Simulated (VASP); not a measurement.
Here is a VASP 6.6.1 calculation.

The input INCAR:

```
ALGO = Fast
EDIFF = 1E-7
ENCUT = 400
GGA = PE
ISIF = 2
ISMEAR = 0
ISYM = 0
LASPH = True
LCHARG = False
LREAL = False
LWAVE = False
NBANDS = 20
NELM = 80
PREC = Accurate
SIGMA = 0.01
```

File KPOINTS:

```
k-points
0
Gamma
  1 1 1
```

File POSCAR:

```
H3C3Cl                                  
1.0
   14.5438257926      0.0000000000      0.0000000000
    0.0000000000     15.0438257926      0.0000000000
    0.0000000000      0.0000000000     15.5438257926
  C               Cl              H             
     3     1     3
Selective dynamics
Direct
     0.5747489788000024    0.4197757299000031    0.5307713942999968   F   F   F
     0.5194940365829439    0.4759317160596336    0.5099616349806922   T   T   T
     0.4530978380196203    0.5425098189856398    0.4852682466343077   T   T   T
     0.5070640420755060    0.6450796838036741    0.4511122269732024   T   T   T
     0.6242294279020585    0.3705885341518627    0.5490070062565697   T   T   T
     0.4077176075263048    0.5598839423940642    0.5391682950567935   T   T   T
     0.4107684839035208    0.5199255523886261    0.4310079962448125   T   T   T
```

Potentials or basis: VASP PAW PBE potentials, release 64 (C, Cl, H).

Launch:

```bash
$ cat potpaw_PBE.64/C/POTCAR potpaw_PBE.64/Cl/POTCAR potpaw_PBE.64/H/POTCAR > POTCAR
$ mpirun -np 4 vasp_gam > vasp.out
```

(1) Predict the largest force.

(2) Estimate the gap between the frontier levels.

Results:

(1) 0.028 eV/Å.

(2) 5.22 eV.

Caveat: the standard files for N, O and F lose accuracy on very short bonds.

The PBE single point behind this (7 atoms in its input) took 61 s of wall time on 4 MPI ranks of Intel Xeon 6975P-C (Granite Rapids). The host was shared with other jobs, which can slow a run.
